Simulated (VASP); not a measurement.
Calculation: vdW-DF2, VASP's PBE PAW potentials (set 64) (plane waves; VASP).

Input for VASP

### POSCAR
```
Ag2O
1
    4.8408064100     0.0000000000     0.0000000000
    0.0000000000     4.8408064100     0.0000000000
    0.0000000000     0.0000000000     4.8408064100
Ag O
4 2
Direct
  0.7500000000   0.2500000000   0.7500000000
  0.2500000000   0.7500000000   0.7500000000
  0.7500000000   0.7500000000   0.2500000000
  0.2500000000   0.2500000000   0.2500000000
  0.0000000000   1.0000000000   0.0000000000
  0.5000000000   0.5000000000   0.5000000000
```

INCAR:
```
SYSTEM=Ag2O
PREC=Accurate; ENCUT=520; LREAL=.FALSE.
LASPH=.TRUE.
EDIFF=1E-7; NELM=100; ALGO=Normal
LMAXMIX=4
ISMEAR=1; SIGMA=0.1
GGA=ML; LUSE_VDW=.TRUE.; AGGAC=0.0
ZAB_VDW=-1.8867
ISIF=2
LWAVE=.FALSE.; LCHARG=.FALSE.
```

**KPOINTS**
```
Regular mesh
0
Gamma
6 6 6
0 0 0
```

POTCAR, in this order: Ag O (PBE.64 set). Program: vasp_std.

### Question
What will the output report for the number of irreducible k-points (NKPTS), largest plane-wave count, number of space-group operations, FFT grid (NGX, NGY, NGZ)?

### Answer

| Quantity | Result |
|---|---|
| number of irreducible k-points (NKPTS) | 20 |
| largest plane-wave count | 3112 |
| number of space-group operations | 48 |
| FFT grid (NGX, NGY, NGZ) | 36 × 36 × 36 |

The compound is Ag2O in the cuprite structure. This cell is one point of a volume scan, at 0.94 of the reference volume.
